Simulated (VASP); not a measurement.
Method: LDA (Ceperley-Alder, Perdew-Zunger), VASP's LDA PAW potentials (set 64) (plane waves; VASP).

Input for VASP

**KPOINTS**
```
Automatic mesh
0
Gamma
10 10 5
0 0 0
```

**POSCAR**
```
TiS2
1.0
  1.6532000714  -2.8634268578   0.0000000000
  1.6532000714   2.8634268578   0.0000000000
  0.0000000000   0.0000000000   5.4504392407
Ti S
1 2
Cart
  0.0000000000   0.0000000000   0.0000000000
  1.6532000714   0.9544775282   1.4260211551
  1.6532000714  -0.9544775282   4.0244180856
```

INCAR:
```
SYSTEM=TiS2
PREC=Accurate; ENCUT=400; LREAL=.FALSE.
LASPH=.TRUE.
EDIFF=1E-6; NELM=100; ALGO=Normal
LMAXMIX=4
ISMEAR=1; SIGMA=0.1
IBRION=2; NSW=60; ISIF=3
EDIFFG=-0.02
LWAVE=.FALSE.; LCHARG=.FALSE.
```

POTCAR, in this order: Ti_sv S (LDA.64 set). Program: vasp_std.

What VASP printed:

**OSZICAR**
```
       N       E                     dE             d eps       ncg     rms          rms(c)
DAV:   1     0.181387008200E+03    0.18139E+03   -0.10591E+04  1864   0.128E+03
DAV:   2    -0.785430737020E+01   -0.18924E+03   -0.18711E+03  2080   0.352E+02
DAV:   3    -0.248859060772E+02   -0.17032E+02   -0.16494E+02  2872   0.983E+01
DAV:   4    -0.253174725884E+02   -0.43157E+00   -0.43145E+00  2424   0.160E+01
DAV:   5    -0.253318100351E+02   -0.14337E-01   -0.14337E-01  2912   0.256E+00    0.156E+01
DAV:   6    -0.231540408711E+02    0.21778E+01   -0.38704E+01  2464   0.514E+01    0.110E+01
DAV:   7    -0.222732193394E+02    0.88082E+00   -0.19703E+01  2608   0.324E+01    0.603E+00
DAV:   8    -0.220779973781E+02    0.19522E+00   -0.32622E+00  2344   0.146E+01    0.247E+00
DAV:   9    -0.220278325852E+02    0.50165E-01   -0.39743E-01  2408   0.534E+00    0.538E-01
DAV:  10    -0.220276314022E+02    0.20118E-03   -0.16808E-02  2160   0.117E+00    0.309E-01
DAV:  11    -0.220287675498E+02   -0.11361E-02   -0.12152E-02  2824   0.784E-01    0.276E-01
DAV:  12    -0.220276551516E+02    0.11124E-02   -0.57236E-03  2688   0.543E-01    0.711E-02
DAV:  13    -0.220276484361E+02    0.67155E-05   -0.11826E-04  2200   0.847E-02    0.263E-02
DAV:  14    -0.220276382465E+02    0.10190E-04   -0.60554E-05  2888   0.571E-02    0.966E-03
DAV:  15    -0.220276381151E+02    0.13145E-06   -0.14474E-06  1416   0.112E-02
   1 F= -.22027638E+02 E0= -.22027712E+02  d E =-.220276E+02
       N       E                     dE             d eps       ncg     rms          rms(c)
DAV:   1    -0.220280513196E+02   -0.41307E-03   -0.19488E-02  1896   0.169E+00    0.164E-01
DAV:   2    -0.220278248984E+02    0.22642E-03   -0.14698E-03  1904   0.428E-01    0.709E-02
DAV:   3    -0.220277413652E+02    0.83533E-04   -0.54080E-04  2496   0.143E-01    0.353E-02
DAV:   4    -0.220277326272E+02    0.87380E-05   -0.21750E-04  2752   0.114E-01    0.221E-02
DAV:   5    -0.220277321155E+02    0.51170E-06   -0.16408E-05  2304   0.387E-02    0.113E-02
DAV:   6    -0.220277340679E+02   -0.19525E-05   -0.60840E-06  2832   0.156E-02    0.506E-03
DAV:   7    -0.220277343592E+02   -0.29123E-06   -0.73140E-07  1104   0.786E-03
   2 F= -.22027734E+02 E0= -.22027822E+02  d E =-.962441E-04
       N       E                     dE             d eps       ncg     rms          rms(c)
DAV:   1    -0.220277418564E+02   -0.77885E-05   -0.40572E-04  1880   0.245E-01    0.236E-02
DAV:   2    -0.220277372011E+02    0.46554E-05   -0.30143E-05  1928   0.615E-02    0.101E-02
DAV:   3    -0.220277354928E+02    0.17082E-05   -0.11150E-05  2440   0.203E-02    0.498E-03
DAV:   4    -0.220277352931E+02    0.19974E-06   -0.40840E-06  1616   0.162E-02
   3 F= -.22027735E+02 E0= -.22027825E+02  d E =-.971780E-04
       N       E                     dE             d eps       ncg     rms          rms(c)
DAV:   1    -0.220279771195E+02   -0.24163E-03   -0.73936E-03  1904   0.996E-01    0.103E-01
DAV:   2    -0.220279528190E+02    0.24300E-04   -0.33644E-03  2376   0.482E-01    0.926E-02
DAV:   3    -0.220278153589E+02    0.13746E-03   -0.11447E-03  2488   0.249E-01    0.308E-02
DAV:   4    -0.220277972918E+02    0.18067E-04   -0.10258E-04  2632   0.869E-02    0.120E-02
DAV:   5    -0.220277972049E+02    0.86968E-07   -0.56321E-06  2152   0.221E-02
   4 F= -.22027797E+02 E0= -.22027896E+02  d E =-.619118E-04
       N       E                     dE             d eps       ncg     rms          rms(c)
DAV:   1    -0.220284819233E+02   -0.68463E-03   -0.27341E-02  1912   0.192E+00    0.193E-01
DAV:   2    -0.220283979485E+02    0.83975E-04   -0.12076E-02  2400   0.914E-01    0.176E-01
DAV:   3    -0.220279078044E+02    0.49014E-03   -0.40636E-03  2480   0.470E-01    0.568E-02
DAV:   4    -0.220278463677E+02    0.61437E-04   -0.37174E-04  2688   0.166E-01    0.240E-02
DAV:   5    -0.220278460453E+02    0.32239E-06   -0.20303E-05  2120   0.425E-02    0.134E-02
DAV:   6    -0.220278465025E+02   -0.45724E-06   -0.20331E-06  1632   0.120E-02
   5 F= -.22027847E+02 E0= -.22027965E+02  d E =-.111209E-03
```

**OUTCAR**
```
------------------------ aborting loop because EDIFF is reached ----------------------------------------
  FORCE on cell =-STRESS in cart. coord.  units (eV):
  Direction    XX          YY          ZZ          XY          YZ          ZX
  --------------------------------------------------------------------------------------
  Total       -0.0391491     -0.0391491     -0.0002420      0.0000000      0.0000000     -0.0000000
  in kB       -1.2155601     -1.2155604     -0.0075135      0.0000000      0.0000000     -0.0000000
  external PRESSURE =      -0.8128780 kB  Pullay stress =       0.0000000 kB
  volume of cell :       51.60
      direct lattice vectors                 reciprocal lattice vectors
     1.656007300 -2.868289122  0.000000000     0.301931036 -0.174319944  0.000000000
     1.656007300  2.868289122  0.000000000     0.301931036  0.174319944 -0.000000000
    -0.000000000  0.000000000  5.431760395    -0.000000000  0.000000000  0.184102377
  FREE ENERGIE OF THE ION-ELECTRON SYSTEM (eV)
  ---------------------------------------------------
  free  energy   TOTEN  =       -22.0278465025 eV

  energy  without entropy=      -22.0282032178  energy(sigma->0) =      -22.02796541

 reached required accuracy - stopping structural energy minimisation
```
(Selected blocks of OUTCAR.)

CONTCAR:
```
TiS2
   1.00000000000000
     1.6560072998548347   -2.8682891218390223    0.0000000000000000
     1.6560072998548347    2.8682891218390223    0.0000000000000000
    -0.0000000000000000    0.0000000000000000    5.4317603949091833
  Ti              S
     1     2
Direct
     0.0000000000000000    0.0000000000000000    0.0000000000000000
     0.3333330000000032    0.6666669999999968    0.2620773830255271
     0.6666669999999968    0.3333330000000032    0.7379226169744728
```

### OUTCAR
```
 val. band max:        6.5152689364   @ k =   0.0000   0.0000   0.4000

 cond. band min:       6.5404789275   @ k =  -0.0000   0.4000   0.2000


 Fermi energy:         6.5266111369

 k-point     1 :       0.0000    0.0000    0.0000
  band No.  band energies     occupation
      1     -50.1605      2.00000
      2     -26.8157      2.00000
      3     -26.7493      2.00000
      4     -26.7493      2.00000
      5      -7.6935      2.00000
      6      -5.5873      2.00000
      7       0.5234      2.00000
      8       3.7157      2.00000
      9       3.7157      2.00000
     10       6.7993     -0.00079
     11       6.7993     -0.00079
     12       6.8117     -0.00042
     13       7.0594     -0.00000
     14       7.0594     -0.00000
     15       7.3236     -0.00000
     16      10.1032      0.00000

 k-point     2 :       0.1000   -0.0000    0.0000
  band No.  band energies     occupation
      1     -50.1584      2.00000
      2     -26.8120      2.00000
      3     -26.7676      2.00000
      4     -26.7534      2.00000
      5      -7.5589      2.00000
      6      -5.5610      2.00000
      7       0.6864      2.00000
      8       3.4773      2.00000
      9       3.7615      2.00000
     10       5.7384      2.00000
     11       6.1725      2.00001
     12       6.7089     -0.02715
     13       7.1601     -0.00000
     14       7.6111     -0.00000
     15       7.6542     -0.00000
     16       9.9460      0.00000

 k-point     3 :       0.2000   -0.0000    0.0000
  band No.  band energies     occupation
      1     -50.1536      2.00000
      2     -26.8156      2.00000
      3     -26.8019      2.00000
      4     -26.7641      2.00000
      5      -7.1774      2.00000
      6      -5.4945      2.00000
      7       1.1501      2.00000
      8       2.9713      2.00000
      9       3.8613      2.00000
     10       4.2042      2.00000
     11       5.5302      2.00000
     12       6.1134      2.00000
     13       7.0067     -0.00000
...
```

The compound is TiS2 in the 1T layered structure. This run relaxes it. Symmetry was kept, so distortions that lower it aren't found. The start is the result of an earlier pass.
